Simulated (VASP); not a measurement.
Method: LDA (Ceperley-Alder, Perdew-Zunger), VASP's LDA PAW potentials (set 64) (plane waves; VASP 6.6.1).

VASP input:

POSCAR:
```
HfS2
3.558450
  0.5000000709  -0.8660254696   0.0000000000
  0.5000000709   0.8660254696   0.0000000000
  0.0000000000   0.0000000000   1.5978185156
Hf S
1 2
Cart
  1.0000001419   0.0000000000   0.0000000000
  0.5000000709   0.2886757339   0.4049138796
  0.5000000709  -0.2886757339   1.1929046360
```

File KPOINTS:
```
Automatic mesh
0
Gamma
13 13 7
0 0 0
```

### INCAR
```
ALGO=Normal
EDIFF=1E-8
ENCUT=400
IBRION=8
ISMEAR=0
LASPH=.True.
LCHARG=.False.
LEPSILON=.True.
LMAXMIX=6
LREAL=.False.
LWAVE=.False.
NELM=100
NSW=1
PREC=Accurate
SIGMA=0.01
SYSTEM=HfS2
```

POTCAR, in this order: Hf_pv S (LDA.64 set). Program: vasp_std.

The resulting files:

### OUTCAR
```
 ion  position               nearest neighbor table
   1  0.000  0.000  0.000-   2 2.51   3 2.51   3 2.51   2 2.51   3 2.51   2 2.51
   2  0.333  0.667  0.253-   1 2.51   1 2.51   1 2.51
   3  0.667  0.333  0.747-   1 2.51   1 2.51   1 2.51
  LATTYP: Found a hexagonal cell.
 ALAT       =     3.5584503289
 C/A-ratio  =     1.5978183679
 Subroutine PRICEL returns:
 Original cell was already a primitive cell.
 Subroutine GETGRP returns: Found 12 space group operations
The static configuration has the point symmetry D_3d.
The dynamic configuration has the point symmetry D_3d.
 Subroutine INISYM returns: Found 12 space group operations
 Subroutine IBZKPT returns following result:
 Found    126 irreducible k-points:

 Following reciprocal coordinates:
            Coordinates               Weight
  0.000000  0.000000  0.000000      1.000000
  0.076923 -0.000000  0.000000      6.000000
  0.153846 -0.000000  0.000000      6.000000
  0.230769  0.000000  0.000000      6.000000
  0.307692 -0.000000  0.000000      6.000000
  0.384615 -0.000000  0.000000      6.000000
  0.461538  0.000000  0.000000      6.000000
  0.076923  0.076923  0.000000      6.000000
  0.153846  0.076923  0.000000     12.000000
  0.230769  0.076923  0.000000     12.000000
  0.307692  0.076923  0.000000     12.000000
  0.384615  0.076923  0.000000     12.000000
  0.461538  0.076923  0.000000      6.000000
  0.153846  0.153846  0.000000      6.000000
  0.230769  0.153846  0.000000     12.000000
  0.307692  0.153846  0.000000     12.000000
  0.384615  0.153846  0.000000     12.000000
  0.230769  0.230769  0.000000      6.000000
  0.307692  0.230769  0.000000     12.000000
  0.384615  0.230769  0.000000      6.000000
  0.307692  0.307692  0.000000      6.000000
  0.000000  0.000000  0.142857      2.000000
...
```

### OUTCAR
```


 HEAD OF MICROSCOPIC STATIC DIELECTRIC TENSOR (INDEPENDENT PARTICLE, excluding Hartree and local field effects)
 ------------------------------------------------------
          12.973487     0.000000     0.000000
           0.000000    12.973485     0.000000
          -0.000000     0.000000     9.420170
 ------------------------------------------------------

 MACROSCOPIC STATIC DIELECTRIC TENSOR (including local field effects in DFT)
 ------------------------------------------------------
          12.090175    -0.000000     0.000000
          -0.000000    12.090173     0.000000
          -0.000000    -0.000000     6.630432
 ------------------------------------------------------

 PIEZOELECTRIC TENSOR (including local field effects)  for field in x, y, z        (e  Angst)
          XX          YY          ZZ          XY          YZ          ZX
  --------------------------------------------------------------------------------
  x     0.00000     0.00000     0.00000     0.00000     0.00000     0.00000
  y     0.00000     0.00000     0.00000     0.00000     0.00000     0.00000
  z     0.00000     0.00000     0.00000     0.00000     0.00000     0.00000

 PIEZOELECTRIC TENSOR (including local field effects)  for field in x, y, z        (C/m^2)
          XX          YY          ZZ          XY          YZ          ZX
  --------------------------------------------------------------------------------
  x     0.00000     0.00000     0.00000     0.00000     0.00000     0.00000
  y     0.00000     0.00000     0.00000     0.00000     0.00000     0.00000
  z     0.00000     0.00000     0.00000     0.00000     0.00000     0.00000

 BORN EFFECTIVE CHARGES (including local field effects) (in |e|, cummulative output)
 ---------------------------------------------------------------------------------
 ion    1
    1     6.92219     0.00000     0.00000
    2     0.00000     6.92219     0.00000
    3    -0.00000     0.00000     2.12205
 ion    2
    1    -3.46110     0.00000     0.00000
    2     0.00000    -3.46110    -0.00000
    3     0.00000     0.00000    -1.06103
 ion    3
    1    -3.46110     0.00000    -0.00000
    2     0.00000    -3.46110    -0.00000
    3     0.00000     0.00000    -1.06103

   1 f  =    9.997691 THz    62.817348 2PiTHz  333.487090 cm-1    41.347111 meV

   2 f  =    9.215665 THz    57.903728 2PiTHz  307.401480 cm-1    38.112909 meV

   3 f  =    7.934120 THz    49.851546 2PiTHz  264.653752 cm-1    32.812869 meV

   4 f  =    7.934119 THz    49.851542 2PiTHz  264.653735 cm-1    32.812866 meV

   5 f  =    4.654441 THz    29.244716 2PiTHz  155.255442 cm-1    19.249213 meV

   6 f  =    4.654441 THz    29.244714 2PiTHz  155.255432 cm-1    19.249212 meV

   7 f/i=    0.001061 THz     0.006664 2PiTHz    0.035380 cm-1     0.004387 meV

   8 f/i=    0.003836 THz     0.024105 2PiTHz    0.127968 cm-1     0.015866 meV

   9 f/i=    0.003836 THz     0.024105 2PiTHz    0.127968 cm-1     0.015866 meV

 MACROSCOPIC STATIC DIELECTRIC TENSOR IONIC CONTRIBUTION
 ------------------------------------------------------
          33.202221    -0.000000     0.000000
          -0.000000    33.202216     0.000000
           0.000000     0.000000     0.797292
 ------------------------------------------------------

 ELASTIC MODULI CONTR FROM IONIC RELAXATION (kBar)
 Direction    XX          YY          ZZ          XY          YZ          ZX
 --------------------------------------------------------------------------------
 XX        -556.1413   -340.4389   -707.6808     -0.0000   -304.8424     -0.0000
 YY        -340.4389   -556.1411   -707.6807      0.0000    304.8423      0.0000
 ZZ        -707.6808   -707.6807  -1117.1607      0.0000     -0.0000      0.0000
 XY          -0.0000      0.0000      0.0000   -107.8512     -0.0000   -281.2295
 YZ        -304.8424    304.8423     -0.0000     -0.0000   -861.6397     -0.0000
 ZX          -0.0000      0.0000      0.0000   -281.2295     -0.0000   -733.3258
 --------------------------------------------------------------------------------

 PIEZOELECTRIC TENSOR IONIC CONTR  for field in x, y, z        (C/m^2)
          XX          YY          ZZ          XY          YZ          ZX
  --------------------------------------------------------------------------------
  x    -0.00000     0.00000     0.00000     0.00000    -0.00000     0.00000
  y    -0.00000    -0.00000    -0.00000    -0.00000     0.00000    -0.00000
  z    -0.00000     0.00000     0.00000     0.00000    -0.00000     0.00000
```
(Selected blocks of OUTCAR.)

The dielectric response may not be converged in the k-mesh; for small gaps it tends to come out too large. Tensors are in the Cartesian frame of the cell as typed.

The compound is HfS2 in the 1T layered structure. It was relaxed first, which changed the volume by -7 %.
